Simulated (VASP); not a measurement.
# BaMnO3 (Pm-3m) in VASP: a series of runs, part 2 of 2

VASP 6.6.1.

### Step 3. Single point, PBEsol+U

Input file INCAR:

```
SYSTEM = BaMnO3
  PREC = Accurate
  ENCUT = 700
  EDIFF = 1E-6
  ISMEAR = 0
  SIGMA = 0.0274
  LREAL = .FALSE.
  LASPH = .TRUE.
  NELM = 200
  ALGO = Normal
  ISIF = 2
  LWAVE = .FALSE.
  LCHARG = .FALSE.
  LMAXMIX = 4
  LDAU = .TRUE.
  LDAUTYPE = 2
  LDAUL = -1 2 1
  LDAUU = 0 4.45 2.82
  LDAUJ = 0 0 0
  LDAUPRINT = 1
  GGA = PS
  NBANDS = 30
  GGA_COMPAT = .FALSE.
```

Input file KPOINTS:

```
regular mesh
0
G
  5 5 5
  0 0 0
```

Input file POSCAR:

```
BaMnO3
1.0
    4.0178082100      0.0000000000      0.0000000000
    0.0000000000      4.0178082100      0.0000000000
    0.0000000000      0.0000000000      4.0178082100
Ba Mn O
1 1 3
Direct
    0.5000000000      0.5000000000      0.5000000000
    0.0000000000      0.0000000000      0.0000000000
    0.0000000000      0.5000000000      0.0000000000
    0.5000000000      0.0000000000      0.0000000000
    0.0000000000      0.0000000000      0.5000000000
```

Potentials or basis: VASP PAW PBE potentials, release 64 (Ba_sv, Mn_sv, O).

Command:

```console
cat potpaw_PBE.64/Ba_sv/POTCAR potpaw_PBE.64/Mn_sv/POTCAR potpaw_PBE.64/O/POTCAR > POTCAR
mpirun -np 1 vasp_std > vasp.out
```

OUTCAR:

```text
SYSTEM = BaMnO3
   PREC = Accurate
   ENCUT = 700
   EDIFF = 1E-6
   ISMEAR = 0
   LREAL = .FALSE.
   LASPH = .TRUE.
   NELM = 200
   ISIF = 2
   GGA = PS

 ion  position               nearest neighbor table
   1  0.500  0.500  0.500-   3 2.84   4 2.84   5 2.84   3 2.84   4 2.84   4 2.84   5 2.84   4 2.84
                             3 2.84   5 2.84   3 2.84   5 2.84   2 3.48   2 3.48   2 3.48   2 3.48
   2  0.000  0.000  0.000-   3 2.01   4 2.01   5 2.01   5 2.01   3 2.01   4 2.01   1 3.48   1 3.48
                             1 3.48   1 3.48   1 3.48   1 3.48   1 3.48   1 3.48
   3  0.000  0.500  0.000-   2 2.01   2 2.01   1 2.84   1 2.84   1 2.84   1 2.84
   4  0.500  0.000  0.000-   2 2.01   2 2.01   1 2.84   1 2.84   1 2.84   1 2.84
   5  0.000  0.000  0.500-   2 2.01   2 2.01   1 2.84   1 2.84   1 2.84   1 2.84

  LATTYP: Found a simple cubic cell.
 ALAT       =     4.0178082100

  Lattice vectors:

 A1 = (   4.0178082100,   0.0000000000,   0.0000000000)
 A2 = (   0.0000000000,   4.0178082100,   0.0000000000)
 A3 = (   0.0000000000,   0.0000000000,   4.0178082100)

Analysis of symmetry for initial positions (statically):
=====================================================================
[... 204 lines left out ...]
 cond. band min:       4.1201714926   @ k =   0.4000   0.2000   0.0000
 fundamental gap:      0.0258698494
 Fermi energy:         4.1133654760

 k-point     1 :       0.0000    0.0000    0.0000
  band No.  band energies     occupation
      1     -75.8300      2.00000
      2     -44.6328      2.00000
      3     -44.6328      2.00000
      4     -44.6328      2.00000
      5     -21.2766      2.00000
      6     -13.4495      2.00000
[... 319 lines left out ...]
     29      13.2790      0.00000
     30      13.2790      0.00000

------------------------ aborting loop because EDIFF is reached ----------------------------------------

  FORCE on cell =-STRESS in cart. coord.  units (eV):
  Direction    XX          YY          ZZ          XY          YZ          ZX
  --------------------------------------------------------------------------------------
  -------------------------------------------------------------------------------------
  Total       -7.1099426     -7.1099426     -7.1099426      0.0000000      0.0000000      0.0000000
  in kB     -175.6341947   -175.6341947   -175.6341947      0.0000000      0.0000000      0.0000000
  external PRESSURE =    -175.6341947 kB  Pullay stress =       0.0000000 kB

 VOLUME and BASIS-vectors are now :
 -----------------------------------------------------------------------------
  energy-cutoff  :      700.00
  volume of cell :       64.86
      direct lattice vectors                 reciprocal lattice vectors
     4.017808210  0.000000000  0.000000000     0.248891920  0.000000000  0.000000000
     0.000000000  4.017808210  0.000000000     0.000000000  0.248891920  0.000000000
     0.000000000  0.000000000  4.017808210     0.000000000  0.000000000  0.248891920

 POSITION                                       TOTAL-FORCE (eV/Angst)
 -----------------------------------------------------------------------------------
      2.00890      2.00890      2.00890         0.000000      0.000000      0.000000
      0.00000      0.00000      0.00000         0.000000      0.000000      0.000000
      0.00000      2.00890      0.00000         0.000000      0.000000      0.000000
      2.00890      0.00000      0.00000         0.000000      0.000000      0.000000
      0.00000      0.00000      2.00890         0.000000      0.000000      0.000000
 -----------------------------------------------------------------------------------
    total drift:                                0.000000      0.000000     -0.000000

  FREE ENERGIE OF THE ION-ELECTRON SYSTEM (eV)
  ---------------------------------------------------
  free  energy   TOTEN  =       -26.1807615245 eV

  energy  without entropy=      -26.1752033961  energy(sigma->0) =      -26.17798246
```

OSZICAR:

```text
N       E                     dE             d eps       ncg     rms          rms(c)
DAV:   1     0.603989883804E+03    0.60399E+03   -0.25708E+04   608   0.194E+03
DAV:   2     0.345186765300E+02   -0.56947E+03   -0.54673E+03   600   0.557E+02
DAV:   3    -0.327476617130E+02   -0.67266E+02   -0.65101E+02   832   0.186E+02
DAV:   4    -0.373138129671E+02   -0.45662E+01   -0.45414E+01  1054   0.464E+01
DAV:   5    -0.374463874918E+02   -0.13257E+00   -0.13236E+00   808   0.734E+00    0.276E+01
DAV:   6    -0.464122466259E+02   -0.89659E+01   -0.25294E+02   832   0.121E+02    0.106E+02
DAV:   7    -0.261405396478E+02    0.20272E+02   -0.50308E+01   828   0.112E+02    0.810E+00
DAV:   8    -0.260550771086E+02    0.85463E-01   -0.22861E+00   966   0.122E+01    0.542E+00
DAV:   9    -0.261496992801E+02   -0.94622E-01   -0.14978E-01   988   0.477E+00    0.385E+00
DAV:  10    -0.261780324085E+02   -0.28333E-01   -0.16828E-01  1064   0.378E+00    0.184E+00
DAV:  11    -0.261868200083E+02   -0.87876E-02   -0.51946E-02  1028   0.284E+00    0.134E+00
DAV:  12    -0.261803518323E+02    0.64682E-02   -0.24653E-02   814   0.217E+00    0.616E-01
DAV:  13    -0.261807897279E+02   -0.43790E-03   -0.12679E-03   778   0.278E-01    0.235E-01
DAV:  14    -0.261807544075E+02    0.35320E-04   -0.23133E-04   980   0.182E-01    0.158E-01
DAV:  15    -0.261807632725E+02   -0.88650E-05   -0.14315E-05   828   0.241E-02    0.829E-02
DAV:  16    -0.261807611799E+02    0.20926E-05   -0.88930E-06   796   0.397E-02    0.471E-02
DAV:  17    -0.261807615245E+02   -0.34460E-06   -0.66466E-07   408   0.755E-03
   1 F= -.26180762E+02 E0= -.26177982E+02  d E =-.555813E-02
```

stdout:

```text
POSCAR found type information on POSCAR BaMnO
 POSCAR found :  3 types and       5 ions
 scaLAPACK will be used
 -----------------------------------------------------------------------------
|                                                                             |
|                                                                             |
|     You enforced a specific xc type in the INCAR file but a different       |
|     I HOPE YOU KNOW WHAT YOU ARE DOING!                                     |
|                                                                             |
 -----------------------------------------------------------------------------

 LDA part: xc-table for (Slater+PW92), standard interpolation
 POSCAR, INCAR and KPOINTS ok, starting setup
 FFT: planning ... GRIDC
 FFT: planning ... GRID_SOFT
 FFT: planning ... GRID
 WAVECAR not read
 entering main loop
```

Wall time 34 s (1 thread of Intel Xeon Platinum 8259CL at 2.50GHz (Skylake/Cascade Lake), shared host); peak memory 0.22 GiB.

Results:

* Free energy: -26.1808 eV
* Pressure: -17.6 GPa
* Band gap on the k mesh: zero (an odd number of electrons rules out a gap without spin polarisation)

Eigenvalues of the final occupation matrices:
| site | spin | trace | eigenvalues |
| --- | --- | --- | --- |
| site 2 d | 1 | 2.22 | 0.22 0.22 0.59 0.59 0.59 |
| site 2 d | 2 | 2.22 | 0.22 0.22 0.59 0.59 0.59 |

Caveat: the cell stands under tension; the PAW data sets were made with another functional, which shifts forces and pressure a little; spin-orbit coupling is left out, which moves the levels of the heavy elements; an odd number of electrons without spin polarisation forces a metal; a magnetic or distorted state may lie lower; the run has no spin polarisation; U without spin polarisation on a metal has little footing. Spin polarisation is off, so any magnetic state and its effect on volume and gap are missing.

The gap in the log of VASP goes by the Fermi energy; the results here count the filled bands.